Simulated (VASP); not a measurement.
Calculation: PBE GGA + U (Dudarev), VASP's PBE PAW potentials (set 64) (plane waves; VASP 6.6.1).

VASP input:

### INCAR
```
! general
SYSTEM   = PbTiO3
PREC     = Accurate
ENCUT    = 400
LREAL    = .False.
LASPH    = .True.

! electronic loop
EDIFF    = 1E-6
NELM     = 100
ALGO     = Normal
LMAXMIX  = 4

! smearing
ISMEAR   = -1
SIGMA    = 0.05

! functional
GGA      = PE

! DFT+U
LDAU     = .True.
LDAUTYPE = 2
LDAUL    = 2 -1 -1
LDAUU    = 8.0 0 0
LDAUJ    = 0 0 0

! ions
ISIF     = 2

! output
LWAVE    = .False.
LCHARG   = .False.
```

**POSCAR**
```
PbTiO3
1
    3.9000000000     0.0000000000     0.0000000000
    0.0000000000     3.9000000000     0.0000000000
    0.0000000000     0.0000000000     4.1500000000
Ti Pb O
1 1 3
Direct
  0.5000000000   0.5000000000   0.5380000000
  0.0000000000   0.0000000000   0.0000000000
  0.5000000000   0.5000000000   0.1120000000
  0.0000000000   0.5000000000   0.6120000000
  0.5000000000   0.0000000000   0.6120000000
```

### KPOINTS
```
Automatic mesh
0
G
  5 5 4
```

POTCAR, in this order: Ti_sv Pb_d O (PBE.64 set). Program: vasp_std.

At this cut-off the stress carries a Pulay error, which pulls relaxed volumes low.

Estimate the energy per atom (σ→0), pressure, largest force.

* **energy per atom (σ→0)**: -6.483 eV/atom
* **pressure**: 85.3 kbar
* **largest force**: 2.640 eV/Å

File OSZICAR:
```
...
DAV:  11    -0.324134661395E+02    0.20242E-02   -0.15577E-02  1358   0.149E+00    0.120E-01
DAV:  12    -0.324134668379E+02   -0.69846E-06   -0.26659E-03  1468   0.480E-01    0.589E-02
DAV:  13    -0.324136114928E+02   -0.14465E-03   -0.10048E-03  1464   0.263E-01    0.603E-02
DAV:  14    -0.324135627706E+02    0.48722E-04   -0.45941E-04  1446   0.193E-01    0.166E-02
DAV:  15    -0.324135613107E+02    0.14600E-05   -0.56727E-05  1396   0.713E-02    0.956E-03
DAV:  16    -0.324135597057E+02    0.16049E-05   -0.11190E-05  1290   0.405E-02    0.401E-03
DAV:  17    -0.324135601491E+02   -0.44336E-06   -0.32512E-06   970   0.142E-02
   1 F= -.32413560E+02 E0= -.32413560E+02  d E =-.456700E-11
```

The structure is a typed PbTiO3 crystal (P4mm). The cell was not relaxed at this level. The run is one of a series of settings (LDAU = .TRUE., LDAUJ = 0 0 0, LDAUL = 2 -1 -1, LDAUTYPE = 2, LDAUU = 8.0 0 0 against the base run), some of them coarse on purpose.
